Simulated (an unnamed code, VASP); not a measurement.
# Ti32Zn5In5Ga5N32O20 (amorphous InGaZnO4 against TiN(100), 6.1 A): VASP beside the unnamed code, part 2 of 2

Aim: how closely do two programs agree when they are given the same cell, functional and k mesh? Of the first pair: The structure shown is the start of the unnamed-code relaxation below; VASP solves that cell, so the two are compared at the walk's first step.

VASP 6.6.1 and the unnamed code.

So far: Set-up; the unnamed code: relaxation, PBE.

## 3. VASP: single point, PBE, start cell, pair 1

Level of this step: PBE, no spin polarisation; plane waves and PAW (Ti_sv, N, In_d, Ga_d, Zn, O) (VASP).

The same cell, functional, mesh and smearing now go to VASP, with its own data sets.

Lines of VASP's logs that name or quote its potential files are left out.

INCAR reads:

```
SYSTEM = Ti32Zn5In5Ga5N32O20
PREC = Accurate
ENCUT = 520
EDIFF = 1E-06
NELM = 120
ISMEAR = -1
SIGMA = 0.1
LREAL = Auto
ALGO = Normal
GGA = PE
NBANDS = 496
LASPH = .TRUE.
LORBIT = 11
LWAVE = .FALSE.
LCHARG = .FALSE.
ISIF = 2
GGA_COMPAT = .FALSE.
KPAR = 4
```

POSCAR reads:

```
Ti32Zn5In5Ga5N32O20
1.0
    8.5000000000      0.0000000000      0.0000000000
    0.0000000000      8.5000000000      0.0000000000
    0.0000000000      0.0000000000     15.4555700000
Ti N In Ga Zn O
32 32 5 5 5 20
Direct
    0.0011411765      0.0031058824      0.2042370485
    0.0068823529      0.2464941176      0.0540193600
    0.2572000000      0.0000941176      0.0616670883
    0.2514000000      0.2523176471      0.2047676016
    0.0056000000      0.0074352941      0.4891505134
    0.0031058824      0.2530470588      0.3408285815
    0.2511058824      0.0018352941      0.3406021260
    0.2534000000      0.2527647059      0.4847896260
    0.0022117647      0.5015294118      0.2030012481
    0.9970352941      0.7556941176      0.0482803287
    0.2559529412      0.5054352941      0.0589431512
    0.2491647059      0.7519058824      0.2045605565
    0.0045647059      0.4964941176      0.4938219684
    0.0045294118      0.7510235294      0.3428731519
    0.2525647059      0.5018235294      0.3413914854
    0.2470000000      0.7503882353      0.4891505134
    0.5059764706      0.0053058824      0.2052593337
    0.5022235294      0.2533058824      0.0590402036
    0.7512705882      0.0068352941      0.0455175707
    0.7549764706      0.2508588235      0.2037906075
    0.4965882353      0.0002705882      0.4767989793
    0.5028588235      0.2539058824      0.3407185888
    0.7547529412      0.0032352941      0.3433131227
    0.7500941176      0.2547294118      0.4833791313
    0.5040705882      0.4999764706      0.2041982276
    0.5082000000      0.7537058824      0.0761731855
    0.7519058824      0.5022352941      0.0557598329
    0.7579647059      0.7537411765      0.2056928344
    0.5010352941      0.5013647059      0.4902180897
    0.5032705882      0.7500352941      0.3412297314
[... 63 atom lines left out ...]
    0.2279411765      0.5266823529      0.9423075306
    0.7449529412      0.0283294118      0.9210724677
    0.5150588235      0.5102823529      0.6073603238
    0.0272588235      0.2476823529      0.9326928738
    0.7473647059      0.7788823529      0.6028829736
    0.9830117647      0.4646352941      0.6120382490
```

KPOINTS reads:

```
Automatic mesh
0
Gamma
2 2 1
0 0 0
```

PAW data sets: Ti_sv, N, In_d, Ga_d, Zn and O (PBE family, release 64).

Launch:

```console
$ mpirun -np 8 vasp_std
```

Numbers of over 12 decimals in the logs are rounded to 6 here.

Log:

```text
[banner, memory and clock lines left out]
running    8 mpi-ranks, on    1 nodes
[...]
|                                                                             |
|           W    W    AA    RRRRR   N    N  II  N    N   GGGG   !!!           |
|           W    W   A  A   R    R  NN   N  II  NN   N  G    G  !!!           |
|           W    W  A    A  R    R  N N  N  II  N N  N  G       !!!           |
|           W WW W  AAAAAA  RRRRR   N  N N  II  N  N N  G  GGG   !            |
|           WW  WW  A    A  R   R   N   NN  II  N   NN  G    G                |
|           W    W  A    A  R    R  N    N  II  N    N   GGGG   !!!           |
|                                                                             |
|     For optimal performance we recommend to set                             |
|       NCORE = 2 up to number-of-cores-per-socket                            |
|     NCORE specifies how many cores store one orbital (NPAR=cpu/NCORE).      |
|     This setting can greatly improve the performance of VASP for DFT.       |
|     The default, NCORE=1 might be grossly inefficient on modern             |
|     multi-core architectures or massively parallel machines. Do your        |
|     Unfortunately you need to use the default for GW and RPA                |
|     calculations (for HF NCORE is supported but not extensively tested      |
|     yet).                                                                   |
|                                                                             |

 LDA part: xc-table for (Slater+PW92), standard interpolation
 POSCAR, INCAR and KPOINTS ok, starting setup
[...]
entering main loop
       N       E                     dE             d eps       ncg     rms          rms(c)
DAV:   1     0.154136762691E+05    0.15414E+05   -0.36894E+05  3976   0.236E+03
DAV:   2     0.319964486325E+04   -0.12214E+05   -0.11930E+05  3968   0.759E+02
DAV:   3    -0.230043860999E+03   -0.34297E+04   -0.32315E+04  5152   0.320E+02
DAV:   4    -0.953630881846E+03   -0.72359E+03   -0.71126E+03  5920   0.141E+02
[...]
DAV:  24    -0.806789397236E+03    0.14599E-04   -0.75270E-05  5984   0.253E-02    0.177E-02
DAV:  25    -0.806789395903E+03    0.13329E-05   -0.34118E-05  5552   0.157E-02    0.782E-03
DAV:  26    -0.806789395629E+03    0.27374E-06   -0.73227E-06  4368   0.909E-03
   1 F= -.80678940E+03 E0= -.80633906E+03  d E =-.900681E+00
```

OUTCAR, selected parts (step 3):

```text
  FREE ENERGIE OF THE ION-ELECTRON SYSTEM (eV)
  ---------------------------------------------------
  free  energy   TOTEN  =      -806.7893956292 eV

  energy  without entropy=     -805.8887148354  energy(sigma->0) =     -806.33905523
```

The run ends at a pressure of -2.27 GPa, with forces up to 1.6 eV/Å.

## 4. Comparison

Known differences besides the potentials themselves: the cutoff is 420 eV in the unnamed code and 520 eV in VASP (PREC = Accurate, projectors in real space). Total energies have different zeros and are not compared.

Forces on 10 of the 99 atoms, those with the largest forces and the largest differences (eV/Å; atoms numbered as in POSCAR):

| atom | unnamed code x, y, z | VASP x, y, z |
| --- | --- | --- |
| Ti10 | 0.090, -0.004, 0.623 | 0.073, -0.002, 0.735 |
| Ti16 | 0.090, 0.068, -0.359 | 0.062, 0.071, -0.451 |
| In65 | 0.243, 0.611, -1.280 | 0.246, 0.614, -1.273 |
| In66 | 0.187, -0.668, 0.828 | 0.188, -0.637, 0.799 |
| In68 | -1.104, -0.282, 0.442 | -1.085, -0.286, 0.443 |
| Ga71 | 0.985, 0.858, -0.212 | 0.957, 0.804, -0.181 |
| O80 | 0.560, -0.955, -0.296 | 0.584, -0.982, -0.311 |
| O85 | -0.979, 0.251, 1.112 | -1.001, 0.254, 1.200 |
| O89 | 0.059, -0.164, -0.643 | 0.039, -0.167, -0.743 |
| O98 | 0.170, -0.376, 1.115 | 0.189, -0.408, 1.144 |

The forces differ by 23 meV/Å r.m.s., which is 7.7 % of the r.m.s. force of 0.301 eV/Å (both taken over all components).

## 5. The unnamed code: relaxation, PBE

This run makes the geometry at which the two programs are then compared. The cell compared in this pair holds 1110.21 Å³, against 1116.66 Å³ for the pair before.

The structure compared here is the end of the unnamed-code relaxation.

This is the run of step 2 again, met here at its other cell.

## 6. VASP: single point, PBE, cell relaxed in part, pair 2

The same cell, functional, mesh and smearing now go to VASP, with its own data sets.

INCAR, as its differences from that of step 3:

```diff
@@ -2,3 +2,3 @@
 PREC = Accurate
-ENCUT = 520
+ENCUT = 600
 EDIFF = 1E-06
```

POSCAR reads:

```
Ti32Zn5In5Ga5N32O20
1.0
    8.5000000000      0.0000000000      0.0000000000
    0.0000000000      8.5000000000      0.0000000000
    0.0000000000      0.0000000000     15.3662680000
Ti N In Ga Zn O
32 32 5 5 5 20
Direct
    0.0057800000      0.9960200000      0.2047900000
    0.0061700000      0.2402000000      0.0609200000
    0.2619600000      0.9960300000      0.0588000000
    0.2564000000      0.2457500000      0.2037900000
    0.0135800000      0.0013300000      0.4805600000
    0.0080600000      0.2489100000      0.3403600000
    0.2566200000      0.9947800000      0.3397400000
    0.2598200000      0.2493200000      0.4870600000
    0.0063000000      0.4964700000      0.2023900000
    0.0054900000      0.7498800000      0.0573800000
    0.2593300000      0.4954600000      0.0531700000
    0.2522000000      0.7463100000      0.2046800000
    0.0018800000      0.4927300000      0.4939700000
    0.0079700000      0.7444100000      0.3404400000
    0.2555500000      0.4977900000      0.3419100000
    0.2500800000      0.7430800000      0.4881900000
    0.5097400000      0.0010600000      0.2064300000
    0.5101000000      0.2462000000      0.0569200000
    0.7555300000      0.9989200000      0.0474700000
    0.7586200000      0.2457700000      0.2053500000
    0.4995700000      0.9925300000      0.4788500000
    0.5050500000      0.2485500000      0.3410600000
    0.7576300000      0.9959900000      0.3423000000
    0.7516200000      0.2480800000      0.4790100000
    0.5083500000      0.4913800000      0.2050700000
    0.5103100000      0.7470800000      0.0750000000
    0.7568300000      0.4979000000      0.0556400000
    0.7627300000      0.7479300000      0.2059100000
    0.5080500000      0.4990600000      0.4916600000
    0.5057500000      0.7442600000      0.3403100000
[... 63 atom lines left out ...]
    0.2414200000      0.4720900000      0.9378200000
    0.7547800000      0.0274100000      0.9228600000
    0.5391100000      0.5143500000      0.6126600000
    0.0208800000      0.2407400000      0.9305400000
    0.7490300000      0.7729400000      0.6129800000
    0.9650800000      0.4704500000      0.6151700000
```

KPOINTS is that of step 3.

Launch:

```console
$ mpirun -np 8 vasp_std
```

Log:

```text
[banner, memory and clock lines left out]
running    8 mpi-ranks, on    1 nodes
[...]
[... a notice as in an earlier step ...]

 LDA part: xc-table for (Slater+PW92), standard interpolation
 POSCAR, INCAR and KPOINTS ok, starting setup
[...]
entering main loop
       N       E                     dE             d eps       ncg     rms          rms(c)
DAV:   1     0.162862216517E+05    0.16286E+05   -0.40264E+05  3968   0.259E+03
DAV:   2     0.347944100223E+04   -0.12807E+05   -0.12512E+05  3968   0.821E+02
DAV:   3    -0.131415840566E+03   -0.36109E+04   -0.33959E+04  5048   0.343E+02
DAV:   4    -0.941873089504E+03   -0.81046E+03   -0.79540E+03  5888   0.150E+02
[...]
DAV:  24    -0.809533446106E+03    0.93471E-05   -0.52873E-05  5824   0.215E-02    0.168E-02
DAV:  25    -0.809533444593E+03    0.15121E-05   -0.28569E-05  5840   0.152E-02    0.645E-03
DAV:  26    -0.809533444539E+03    0.53944E-07   -0.70926E-06  4280   0.861E-03
   1 F= -.80953344E+03 E0= -.80917500E+03  d E =-.716884E+00
```

Hardware: 8 MPI ranks of Intel Xeon 6975P-C (Granite Rapids), shared host.

Parts of OUTCAR (step 6):

```text
  FREE ENERGIE OF THE ION-ELECTRON SYSTEM (eV)
  ---------------------------------------------------
  free  energy   TOTEN  =      -809.5334445395 eV

  energy  without entropy=     -808.8165601376  energy(sigma->0) =     -809.17500234
```

The run ends at a pressure of -2.95 GPa, with forces up to 0.15 eV/Å.

## 7. Differences

What differs besides the data sets and the points named for the pairs above, as far as they apply: the cutoff is 420 eV in the unnamed code and 600 eV in VASP (PREC = Accurate, projectors in real space). Total energies have different zeros and are not compared.

Both answers:

| quantity | unnamed code | VASP | difference |
| --- | --- | --- | --- |
| pressure (GPa) | -3.26 | -2.95 | -0.30 |

Forces on 8 of the 99 atoms, those with the largest forces and the largest differences (eV/Å; atoms numbered as in POSCAR):

| atom | unnamed code x, y, z | VASP x, y, z |
| --- | --- | --- |
| Ti3 | 0.003, 0.010, 0.052 | -0.001, 0.011, 0.087 |
| Ti11 | -0.010, -0.006, -0.013 | 0.001, 0.006, 0.089 |
| Ti27 | 0.002, 0.001, -0.011 | -0.003, 0.005, 0.060 |
| In65 | 0.051, -0.065, 0.080 | 0.064, -0.084, 0.103 |
| Ga70 | -0.006, 0.062, -0.040 | 0.000, 0.073, -0.056 |
| Ga71 | -0.021, 0.010, 0.017 | -0.070, -0.037, 0.033 |
| O85 | -0.043, -0.015, 0.079 | -0.059, -0.011, 0.077 |
| O94 | 0.000, 0.004, 0.005 | 0.004, -0.002, -0.089 |

The forces differ by 19 meV/Å r.m.s., which is 77.2 % of the r.m.s. force of 0.024 eV/Å (both taken over all components).

## 8. What came out

- r.m.s. force difference (single point, PBE, start cell, pair 1): 7.7 % of the r.m.s. force
- r.m.s. force difference (single point, PBE, cell relaxed in part, pair 2): 19 meV/Å

The r.m.s. force difference is 7.7 % of the r.m.s. force (single point, PBE, start cell, pair 1), beyond the 3 % picked in this series as the mark of a large difference. What causes the difference of the single point, PBE, start cell, pair 1 pair stays open here. What causes the difference of the single point, PBE, cell relaxed in part, pair 2 pair stays open here. How closely two codes agree says nothing of how well the functional describes the real material.

[Lines on the potential files, build, host, timing and source positions are cut from VASP's logs without a mark.]

[Logs are printed without paths, hosts, clocks, repeated set-up lines and the standing remarks that a program may print on its own settings, such as how far it seeks lower states.]

[Hosts, paths, dates, database ids (printed as entryN), source tags and the programs' standing remarks are cut or masked in the printed files.]

[VASP runs that did not converge can be left out without a line of their own.]
